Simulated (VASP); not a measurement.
Calculation: PBE GGA, VASP's PBE PAW potentials (set 64) (plane waves; VASP 6.6.1).

A VASP calculation is set up with these files.

**INCAR**
```
EDIFF = 1E-7   # SCF stop (eV)
NELM = 100   # most electronic steps
ENCUT = 600   # plane-wave cut-off (eV)
ISIF = 2
LCHARG = .FALSE.
PREC = Accurate
SYSTEM = Li2S
SIGMA = 0.05   # width (eV)
GGA = PE   # PBE
ISMEAR = 0   # Gaussian
LREAL = .FALSE.   # projection in real space or not
LASPH = .TRUE.   # aspherical one-centre terms
LWAVE = .FALSE.
ALGO = Normal   # blocked Davidson
```

POSCAR:
```
Li2S
1
    0.0000000000     2.8236646225     2.8236646225
    2.8236646225     0.0000000000     2.8236646225
    2.8236646225     2.8236646225     0.0000000000
Li S
2 1
Direct
  0.2500000000   0.2500000000   0.2500000000
  0.7500000000   0.7500000000   0.7500000000
  0.0000000000   0.0000000000   0.0000000000
```

**KPOINTS**
```
Automatic mesh
0
Gamma
8 8 8
0 0 0
```

POTCAR, in this order: Li_sv S (PBE.64 set). Program: vasp_std.

Output

### OSZICAR
```
       N       E                     dE             d eps       ncg     rms          rms(c)
DAV:   1     0.442869847434E+02    0.44287E+02   -0.63274E+03   580   0.131E+03
DAV:   2    -0.553948147266E+01   -0.49826E+02   -0.48205E+02   700   0.214E+02
DAV:   3    -0.120271580393E+02   -0.64877E+01   -0.64679E+01  1038   0.593E+01
DAV:   4    -0.122832363860E+02   -0.25608E+00   -0.25580E+00   852   0.146E+01
DAV:   5    -0.122908346889E+02   -0.75983E-02   -0.75972E-02   902   0.202E+00    0.393E+00
DAV:   6    -0.119947084800E+02    0.29613E+00   -0.65287E-01   630   0.369E+00    0.300E+00
DAV:   7    -0.119795709371E+02    0.15138E-01   -0.19764E-01   838   0.223E+00    0.181E+00
DAV:   8    -0.119902508625E+02   -0.10680E-01   -0.32933E-02   746   0.128E+00    0.563E-01
DAV:   9    -0.119895256003E+02    0.72526E-03   -0.23912E-03   770   0.280E-01    0.202E-01
DAV:  10    -0.119901037399E+02   -0.57814E-03   -0.12849E-03   638   0.229E-01    0.116E-01
DAV:  11    -0.119900943205E+02    0.94194E-05   -0.72024E-05   848   0.644E-02    0.302E-02
DAV:  12    -0.119900999640E+02   -0.56436E-05   -0.92097E-06   640   0.231E-02    0.304E-03
DAV:  13    -0.119900996699E+02    0.29412E-06   -0.12394E-06   928   0.801E-03    0.600E-03
DAV:  14    -0.119900995246E+02    0.14531E-06   -0.17512E-07   554   0.375E-03    0.143E-03
DAV:  15    -0.119900995900E+02   -0.65374E-07   -0.31093E-08   342   0.194E-03
   1 F= -.11990100E+02 E0= -.11990100E+02  d E =-.669690E-16
```

### OUTCAR
```
------------------------ aborting loop because EDIFF is reached ----------------------------------------
  FORCE on cell =-STRESS in cart. coord.  units (eV):
  Direction    XX          YY          ZZ          XY          YZ          ZX
  --------------------------------------------------------------------------------------
  Total        0.3387033      0.3387033      0.3387033      0.0000000      0.0000000      0.0000000
  in kB       12.0520439     12.0520439     12.0520439      0.0000000      0.0000000      0.0000000
  external PRESSURE =      12.0520439 kB  Pullay stress =       0.0000000 kB
  volume of cell :       45.03
      direct lattice vectors                 reciprocal lattice vectors
     0.000000000  2.823664622  2.823664622    -0.177074854  0.177074854  0.177074854
     2.823664622  0.000000000  2.823664622     0.177074854 -0.177074854  0.177074854
     2.823664622  2.823664622  0.000000000     0.177074854  0.177074854 -0.177074854
 POSITION                                       TOTAL-FORCE (eV/Angst)
 -----------------------------------------------------------------------------------
      1.41183      1.41183      1.41183        -0.000000     -0.000000     -0.000000
      4.23550      4.23550      4.23550         0.000000      0.000000      0.000000
      0.00000      0.00000      0.00000        -0.000000     -0.000000      0.000000
 -----------------------------------------------------------------------------------
    total drift:                                0.000000     -0.000000      0.000000
  FREE ENERGIE OF THE ION-ELECTRON SYSTEM (eV)
  ---------------------------------------------------
  free  energy   TOTEN  =       -11.9900995900 eV

  energy  without entropy=      -11.9900995900  energy(sigma->0) =      -11.99009959
```
(Selected blocks of OUTCAR.)

The compound is Li2S in the antifluorite structure. This cell was strained or had an atom moved on purpose.
